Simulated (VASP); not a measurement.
# A VASP study of InBi (SCAN): structure first, properties next, part 4 of 5

Aim: relax InBi with SCAN, compute its properties on that cell and hold them against experiment. Left out of this account: 2 further runs (phonons: its modes failed a check; bands with SCAN: it diverged and was aborted). The start is a cell from a database of measured crystal structures.

VASP 6.6.1, plane waves and PAW; the level of theory is named at each step.

Still holding for the runs below: The k-mesh is coarse for a metal.

So far. Step 4 (Bands along the symmetry lines (SCAN)): There is no gap at this level. Step 5 (Density of states (SCAN)): The finer mesh and the other smearing move the Fermi level by +0.14 eV from the 5×5×5 run, one measure of the sampling error in the zero of the bands above. Of the states within 0.3 eV of the Fermi level, the largest shares in the PAW spheres are Bi p 30 %, In p 13 % and In s 6 %. The relaxed cell has a = 4.942, c = 4.932 Å (conventional setting).

**6. Band structure (SCAN + SOC)**

This step: SCAN, spin-orbit coupling; plane waves and PAW (In_d, Bi_d) (VASP 6.6.1).

Levels along the symmetry lines show where the bands peak and cross; KPOINTS_OPT computes them in the converged potential. Spin-orbit coupling needs spinors and the noncollinear program, where each band holds one electron.

INCAR

```
SYSTEM = InBi
PREC = Accurate
ENCUT = 400
EDIFF = 1E-06
NELM = 100
ISMEAR = 1
SIGMA = 0.2
LREAL = .FALSE.
ALGO = Normal
METAGGA = SCAN
LASPH = .TRUE.
LNONCOLLINEAR = .TRUE.
MAGMOM = 0 0 0 0 0 0 0 0 0 0 0 0
NBANDS = 68
GGA_COMPAT = .FALSE.
LSORBIT = .TRUE.
LORBIT = 11
LWAVE = .FALSE.
LCHARG = .FALSE.
KPAR = 4
```

POSCAR

```
InBi
1.0
    4.9420146571      0.0000000000      0.0000000000
    0.0000000000      4.9420146571      0.0000000000
    0.0000000000      0.0000000000      4.9318396706
In Bi
2 2
Direct
    0.0000000000      0.0000000000      0.0000000000
    0.5000000000      0.5000000000      0.0000000000
    0.0000000000      0.5000000000      0.3806499564
    0.5000000000      0.0000000000      0.6193500436
```

KPOINTS

```
Automatic mesh
0
Gamma
4 4 4
0 0 0
```

KPOINTS_OPT

```
Line mode
16
Line-mode
Reciprocal
  0.00000000   0.00000000   0.00000000 GAMMA
  0.00000000   0.50000000   0.00000000 X

  0.00000000   0.50000000   0.00000000 X
  0.50000000   0.50000000   0.00000000 M

  0.50000000   0.50000000   0.00000000 M
  0.00000000   0.00000000   0.00000000 GAMMA

  0.00000000   0.00000000   0.00000000 GAMMA
  0.00000000   0.00000000   0.50000000 Z

  0.00000000   0.00000000   0.50000000 Z
  0.00000000   0.50000000   0.50000000 R

  0.00000000   0.50000000   0.50000000 R
  0.50000000   0.50000000   0.50000000 A

  0.50000000   0.50000000   0.50000000 A
  0.00000000   0.00000000   0.50000000 Z

  0.00000000   0.50000000   0.00000000 X
  0.00000000   0.50000000   0.50000000 R

  0.50000000   0.50000000   0.00000000 M
  0.50000000   0.50000000   0.50000000 A
```

PAW data sets: In_d and Bi_d (PBE family, release 64).

Run with:

```sh
> mpirun -np 4 vasp_ncl
```

Output:

```text
[... set-up lines as in an earlier step ...]
 entering main loop
       N       E                     dE             d eps       ncg     rms          rms(c)
DAV:   1     0.448144042037E+03    0.44814E+03   -0.23954E+04  2448   0.187E+03
DAV:   2    -0.138169200779E+03   -0.58631E+03   -0.57493E+03  2448   0.556E+02
DAV:   3    -0.230108558922E+03   -0.91939E+02   -0.88708E+02  2708   0.244E+02
DAV:   4    -0.236274347254E+03   -0.61658E+01   -0.60759E+01  2848   0.658E+01
DAV:   5    -0.236565671049E+03   -0.29132E+00   -0.29074E+00  3808   0.127E+01    0.405E+00
DAV:   6    -0.225573604824E+03    0.10992E+02   -0.50049E+00  2968   0.324E+01    0.187E+00
DAV:   7    -0.225530590589E+03    0.43014E-01   -0.51670E-01  2632   0.572E+00    0.138E+00
DAV:   8    -0.225531094867E+03   -0.50428E-03   -0.63178E-02  3212   0.219E+00    0.739E-01
DAV:   9    -0.225541793405E+03   -0.10699E-01   -0.52034E-02  2896   0.167E+00    0.327E-01
DAV:  10    -0.225542330022E+03   -0.53662E-03   -0.97575E-03  3248   0.643E-01    0.530E-01
DAV:  11    -0.225542214154E+03    0.11587E-03   -0.44862E-04  3200   0.139E-01    0.537E-01
DAV:  12    -0.225544100286E+03   -0.18861E-02   -0.35883E-03  2664   0.446E-01    0.331E-01
DAV:  13    -0.225544112558E+03   -0.12272E-04   -0.67076E-03  2924   0.794E-01    0.163E-01
DAV:  14    -0.225544198379E+03   -0.85820E-04   -0.10831E-03  2916   0.259E-01    0.174E-01
DAV:  15    -0.225542757539E+03    0.14408E-02   -0.11392E-03  2616   0.246E-01    0.107E-01
DAV:  16    -0.225542407008E+03    0.35053E-03   -0.39095E-04  3348   0.114E-01    0.616E-02
DAV:  17    -0.225542311128E+03    0.95880E-04   -0.44136E-05  2752   0.458E-02    0.492E-02
DAV:  18    -0.225542223791E+03    0.87336E-04   -0.38935E-05  2528   0.443E-02    0.387E-02
DAV:  19    -0.225542103955E+03    0.11984E-03   -0.14534E-04  2480   0.851E-02    0.121E-02
DAV:  20    -0.225542085910E+03    0.18045E-04   -0.32477E-05  2712   0.349E-02    0.476E-03
DAV:  21    -0.225542079659E+03    0.62505E-05   -0.10003E-05  2236   0.215E-02    0.696E-03
DAV:  22    -0.225542083566E+03   -0.39065E-05   -0.42309E-06  1992   0.161E-02    0.458E-03
DAV:  23    -0.225542087213E+03   -0.36470E-05   -0.96463E-07  1816   0.696E-03    0.323E-03
DAV:  24    -0.225542091584E+03   -0.43713E-05   -0.67238E-07  1592   0.627E-03    0.122E-03
DAV:  25    -0.225542093691E+03   -0.21071E-05   -0.21289E-07  1244   0.384E-03    0.416E-04
DAV:  26    -0.225542095447E+03   -0.17560E-05   -0.13269E-07  1236   0.337E-03    0.551E-04
DAV:  27    -0.225542094608E+03    0.83880E-06   -0.39238E-08  1236   0.234E-03
   1 F= -.22554209E+03 E0= -.22553881E+03  d E =-.984018E-02  mag=    -0.0000    -0.0000     0.0000
 Start KPOINTS_OPT (optional k-point list driver)
k-point batch [1-18\144]
       N       E                     dE             ncg
DAV:   1     0.412186504381E+04   -0.31469E+04     2456
DAV:   2    -0.639174858265E+04   -0.10514E+05     2448
DAV:   3    -0.809432308356E+04   -0.17026E+04     2608
DAV:   4    -0.821180119142E+04   -0.11748E+03     2864
DAV:   5    -0.821801471136E+04   -0.62135E+01     3672
DAV:   6    -0.821827752873E+04   -0.26282E+00     3876
DAV:   7    -0.821828231369E+04   -0.47850E-02     3728
DAV:   8    -0.821828254333E+04   -0.22963E-03     3776
DAV:   9    -0.821828255602E+04   -0.12698E-04     3528
DAV:  10    -0.821828255662E+04   -0.59979E-06     1844
[...]
k-point batch [127-144\144]
       N       E                     dE             ncg
DAV:   1     0.396992594898E+04   -0.21069E+05     2448
DAV:   2    -0.662525883546E+04   -0.10595E+05     2448
DAV:   3    -0.825760534336E+04   -0.16323E+04     2768
DAV:   4    -0.835702224351E+04   -0.99417E+02     2752
DAV:   5    -0.836244433248E+04   -0.54221E+01     3848
DAV:   6    -0.836259683347E+04   -0.15250E+00     3852
DAV:   7    -0.836260086680E+04   -0.40333E-02     3780
DAV:   8    -0.836260108457E+04   -0.21777E-03     3752
DAV:   9    -0.836260109809E+04   -0.13527E-04     3556
DAV:  10    -0.836260109878E+04   -0.68633E-06     1832
```

Wall time 7.8 min (4 MPI ranks of Intel Xeon 6975P-C (Granite Rapids), shared host); peak memory 2 GiB.

OUTCAR, selected parts (step 6):

```text
   k-points           NKPTS =     18   k-points in BZ     NKDIM =     18   number of bands    NBANDS=     68

   NELECT =      56.0000    total number of electrons

 E-fermi :   6.8208

 k-point     1 :       0.0000    0.0000    0.0000
  band No.  band energies     occupation
    ...
     50       3.5543      1.00000
     51       3.9983      1.00000
     52       3.9983      1.00000
     53       4.5592      1.00000
     54       4.5592      1.00000
     55       7.0732     -0.03526
     56       7.0732     -0.03526
     57       7.4816     -0.00002
     58       7.4816     -0.00002
     59       8.3577     -0.00000
    ...

  Total        0.7563037      0.7563037      0.1238147      0.0000000     -0.0000000      0.0000000
  in kB       10.0598108     10.0598108      1.6468947      0.0000000     -0.0000000      0.0000000
  external PRESSURE =       7.2555054 kB  Pullay stress =       0.0000000 kB

 POSITION                                       TOTAL-FORCE (eV/Angst)
 -----------------------------------------------------------------------------------
      0.00000      0.00000      0.00000         0.000000     -0.000000     -0.000000
      2.47101      2.47101      0.00000         0.000000      0.000000     -0.000000
      0.00000      2.47101      1.87730         0.000000     -0.000000     -0.220585
      2.47101      0.00000      3.05454         0.000000      0.000000      0.220585
 -----------------------------------------------------------------------------------
    total drift:                                0.000000     -0.000000      0.000000

  FREE ENERGIE OF THE ION-ELECTRON SYSTEM (eV)
  ---------------------------------------------------
  free  energy   TOTEN  =      -225.5420946085 eV

  energy  without entropy=     -225.5322544325  energy(sigma->0) =     -225.53881455

 Spin-Orbit-Coupling matrix elements
 Ion:    1  E_soc:     -0.0780913
 Ion:    2  E_soc:     -0.0780913
 Ion:    3  E_soc:     -1.6689119
 Ion:    4  E_soc:     -1.6689119

 magnetization (x)
# of ion       s       p       d       tot
------------------------------------------
    1        0.000   0.000   0.000   0.000
    2        0.000  -0.000   0.000  -0.000
    3        0.000   0.000  -0.000  -0.000
    4        0.000   0.000  -0.000  -0.000
--------------------------------------------------
tot          0.000   0.000  -0.000  -0.000

 magnetization (y)
# of ion       s       p       d       tot
------------------------------------------
    1        0.000   0.000   0.000   0.000
    2        0.000   0.000   0.000   0.000
    3        0.000  -0.000  -0.000  -0.000
    4        0.000   0.000   0.000   0.000
--------------------------------------------------
tot          0.000  -0.000   0.000  -0.000

 magnetization (z)
# of ion       s       p       d       tot
------------------------------------------
    1       -0.000  -0.000   0.000  -0.000
    2       -0.000  -0.000  -0.000  -0.000
    3        0.000  -0.000   0.000  -0.000
    4        0.000  -0.000   0.000   0.000
--------------------------------------------------
tot         -0.000  -0.000   0.000  -0.000

[... 7 parts as in an earlier step ...]

[... 9 further parts left out ...]
```

Numbers from this step:

```
SCF cycles              : 27
bands                   : 68
irreducible k-points    : 18
free energy (TOTEN)     : -225.5421 eV
energy at zero smearing : -225.5388 eV
Fermi energy            : 6.821 eV
pressure                : 0.7256 GPa
```

On-site spin-orbit energy by atom:

| atom | on-site spin-orbit energy (eV) |
| --- | --- |
| In1 | -0.08 |
| In2 | -0.08 |
| Bi3 | -1.67 |
| Bi4 | -1.67 |

The electronic bands at the labelled points (eV, zero at the Fermi level; # counts the bands kept):

| point | #9 | #10 | #11 | #12 | #13 | #14 | #15 | #16 |
| --- | --- | --- | --- | --- | --- | --- | --- | --- |
| Γ | -2.26 | -2.26 | 0.25 | 0.25 | 0.66 | 0.66 | 1.54 | 1.54 |
| 0.53 of the way | -1.46 | -1.46 | -0.20 | -0.20 | 0.20 | 0.20 | 1.66 | 1.66 |
| X | -1.52 | -1.52 | -1.52 | -1.52 | 1.54 | 1.54 | 1.54 | 1.54 |
| 0.47 of the way | -1.33 | -1.33 | -0.96 | -0.96 | 1.55 | 1.55 | 1.79 | 1.79 |
| M | -0.36 | -0.36 | -0.36 | -0.36 | 0.69 | 0.69 | 0.69 | 0.69 |
| 0.47 of the way | -1.17 | -1.17 | 0.17 | 0.17 | 0.27 | 0.27 | 1.48 | 1.48 |
| Γ | -2.26 | -2.26 | 0.25 | 0.25 | 0.66 | 0.66 | 1.54 | 1.54 |
| 0.47 of the way | -1.34 | -1.34 | 0.02 | 0.02 | 0.38 | 0.38 | 0.55 | 0.55 |
| Z | -1.45 | -1.45 | -1.44 | -1.44 | -0.85 | -0.85 | 1.24 | 1.24 |
| 0.53 of the way | -1.34 | -1.34 | -1.10 | -1.10 | 0.36 | 0.36 | 1.54 | 1.54 |
| R | -0.76 | -0.76 | -0.76 | -0.76 | 0.02 | 0.02 | 0.02 | 0.02 |
| 0.53 of the way | -2.41 | -2.41 | -2.29 | -2.29 | 2.28 | 2.28 | 2.51 | 2.51 |
| A | -3.69 | -3.69 | -3.69 | -3.69 | 3.92 | 3.92 | 3.92 | 3.92 |
| 0.47 of the way | -1.54 | -1.54 | -0.97 | -0.97 | 1.14 | 1.14 | 2.28 | 2.28 |
| Z | -1.45 | -1.45 | -1.44 | -1.44 | -0.85 | -0.85 | 1.24 | 1.24 |
| jump to X | -1.52 | -1.52 | -1.52 | -1.52 | 1.54 | 1.54 | 1.54 | 1.54 |
| 0.47 of the way | -1.30 | -1.30 | -1.30 | -1.30 | 1.35 | 1.35 | 1.35 | 1.35 |
| R | -0.76 | -0.76 | -0.76 | -0.76 | 0.02 | 0.02 | 0.02 | 0.02 |
| jump to M | -0.36 | -0.36 | -0.36 | -0.36 | 0.69 | 0.69 | 0.69 | 0.69 |
| 0.47 of the way | -2.35 | -2.35 | -2.35 | -2.35 | 2.55 | 2.55 | 2.55 | 2.55 |
| A | -3.69 | -3.69 | -3.69 | -3.69 | 3.92 | 3.92 | 3.92 | 3.92 |

Of the projections kept (In, Bi), the largest for each band there; the rest of the weight can lie on other orbitals:

| point | #9 | #10 | #11 | #12 | #13 | #14 | #15 | #16 |
| --- | --- | --- | --- | --- | --- | --- | --- | --- |
| Γ | Bi 0.74 | Bi 0.74 | Bi 0.79 | Bi 0.79 | Bi 0.84 | Bi 0.84 | Bi 0.76 | Bi 0.76 |
| X | Bi 0.68 | Bi 0.68 | Bi 0.68 | Bi 0.68 | In 0.81 | In 0.81 | In 0.81 | In 0.81 |
| M | In 0.50 | In 0.50 | In 0.50 | In 0.50 | In 0.55 | In 0.55 | In 0.55 | In 0.55 |
| Γ | Bi 0.74 | Bi 0.74 | Bi 0.79 | Bi 0.79 | Bi 0.84 | Bi 0.84 | Bi 0.76 | Bi 0.76 |
| Z | Bi 0.91 | Bi 0.91 | In 0.66 | In 0.66 | Bi 0.88 | Bi 0.88 | In 0.81 | In 0.81 |
| R | Bi 0.62 | Bi 0.62 | Bi 0.62 | Bi 0.62 | In 0.53 | In 0.53 | In 0.53 | In 0.53 |

Force by atom:

| atom | x (eV/Å) | y (eV/Å) | z (eV/Å) | size |
| --- | --- | --- | --- | --- |
| In1 | 0.000 | 0.000 | 0.000 | 0.000 |
| In2 | 0.000 | 0.000 | 0.000 | 0.000 |
| Bi3 | 0.000 | 0.000 | -0.221 | 0.221 |
| Bi4 | 0.000 | 0.000 | 0.221 | 0.221 |

At these settings, which differ from those of the relaxation, the cell is under a pressure of 0.7 GPa.

(Continued in part 5 of 5.)

[Lines on the potential files, build, host, timing and source positions are cut from VASP's logs without a mark.]

[Logs are printed without paths, hosts, clocks, repeated set-up lines and the standing remarks that a program may print on its own settings, such as how far it seeks lower states.]

[Hosts, paths, dates, database ids (printed as entryN), source tags and the programs' standing remarks are cut or masked in the printed files.]

[A measured line is paired with the nearest computed mode of its activity, which favours agreement.]

[In band tables of VASP the shares of atoms and orbitals are scaled to a sum of 1 inside the atoms' spheres.]
